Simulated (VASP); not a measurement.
A convergence study with VASP on Gd (hcp): a few settings are varied, all else stays as given below, so the limit is that of these other settings. The cell's lengths are 1 % over those of the tabulated start and one atom is moved, so it is off equilibrium.

```yaml
crystal:
  lattice:
    - [1.83315, -3.17511, 0.00000]
    - [1.83315, 3.17511, 0.00000]
    - [0.00000, 0.00000, 5.83780]
  atoms:
    - { symbol: Gd, position: [0.33333, 0.66667, 0.25000] }
    - { symbol: Gd, position: [0.68320, 0.34986, 0.75000] }
```

Calculation: PBE GGA, VASP's PBE PAW potentials (set 64) (plane waves; VASP). The last row used: ADDGRID = .TRUE., 500 eV cut-off, 13×13×7 Γ-centred mesh, first-order Methfessel-Paxton smearing of 0.10 eV, potentials Gd_3.

The 4f electrons are frozen in the core of the lanthanide potential, so the 4f levels and their magnetism are missing; real Gd is a ferromagnetic metal at low temperature.

```json
[
 {"setting": "ADDGRID = unset, ENCUT = 200, PREC = Low", "E (eV/atom)": "-4.5677", "pressure (GPa)": "-1.43", "largest force (eV/Å)": "0.051", "plane waves": "452"},
 {"setting": "ADDGRID = unset, ENCUT = 200, PREC = Normal", "E (eV/atom)": "-4.5671", "pressure (GPa)": "-1.45", "largest force (eV/Å)": "0.049", "plane waves": "452"},
 {"setting": "ADDGRID = .TRUE., ENCUT = 200, PREC = Normal", "E (eV/atom)": "-4.5671", "pressure (GPa)": "-1.45", "largest force (eV/Å)": "0.049", "plane waves": "452"},
 {"setting": "ADDGRID = .TRUE., ENCUT = 200, PREC = Accurate", "E (eV/atom)": "-4.5671", "pressure (GPa)": "-1.45", "largest force (eV/Å)": "0.049", "plane waves": "452"},
 {"setting": "ADDGRID = unset, ENCUT = 300, PREC = Low", "E (eV/atom)": "-4.5738", "pressure (GPa)": "-1.25", "largest force (eV/Å)": "0.050", "plane waves": "813"},
 {"setting": "ADDGRID = unset, ENCUT = 300, PREC = Normal", "E (eV/atom)": "-4.5734", "pressure (GPa)": "-1.26", "largest force (eV/Å)": "0.049", "plane waves": "813"},
 {"setting": "ADDGRID = .TRUE., ENCUT = 300, PREC = Normal", "E (eV/atom)": "-4.5734", "pressure (GPa)": "-1.26", "largest force (eV/Å)": "0.049", "plane waves": "813"},
 {"setting": "ADDGRID = .TRUE., ENCUT = 300, PREC = Accurate", "E (eV/atom)": "-4.5734", "pressure (GPa)": "-1.26", "largest force (eV/Å)": "0.049", "plane waves": "813"},
 {"setting": "ADDGRID = unset, ENCUT = 400, PREC = Low", "E (eV/atom)": "-4.5742", "pressure (GPa)": "-1.22", "largest force (eV/Å)": "0.047", "plane waves": "1254"},
 {"setting": "ADDGRID = unset, ENCUT = 400, PREC = Normal", "E (eV/atom)": "-4.5742", "pressure (GPa)": "-1.23", "largest force (eV/Å)": "0.049", "plane waves": "1254"},
 {"setting": "ADDGRID = .TRUE., ENCUT = 400, PREC = Normal", "E (eV/atom)": "-4.5742", "pressure (GPa)": "-1.23", "largest force (eV/Å)": "0.049", "plane waves": "1254"},
 {"setting": "ADDGRID = .TRUE., ENCUT = 400, PREC = Accurate", "E (eV/atom)": "-4.5742", "pressure (GPa)": "-1.23", "largest force (eV/Å)": "0.049", "plane waves": "1254"},
 {"setting": "ADDGRID = unset, ENCUT = 500, PREC = Low", "E (eV/atom)": "-4.5745", "pressure (GPa)": "-1.22", "largest force (eV/Å)": "0.049", "plane waves": "1755"},
 {"setting": "ADDGRID = unset, ENCUT = 500, PREC = Normal", "E (eV/atom)": "-4.5744", "pressure (GPa)": "-1.23", "largest force (eV/Å)": "0.049", "plane waves": "1755"},
 {"setting": "ADDGRID = .TRUE., ENCUT = 500, PREC = Normal", "E (eV/atom)": "-4.5744", "pressure (GPa)": "-1.23", "largest force (eV/Å)": "0.049", "plane waves": "1755"},
 {"setting": "ADDGRID = .TRUE., ENCUT = 500, PREC = Accurate", "E (eV/atom)": "-4.5744", "pressure (GPa)": "-1.23", "largest force (eV/Å)": "0.049", "plane waves": "1755"}
]
```

Left out are rungs that failed or repeat a setting and relaxations that didn't move; long series are thinned to 24 rows.

The compound is Gd in the hcp structure. The cell was not relaxed at this level, it is distorted from the ideal structure.
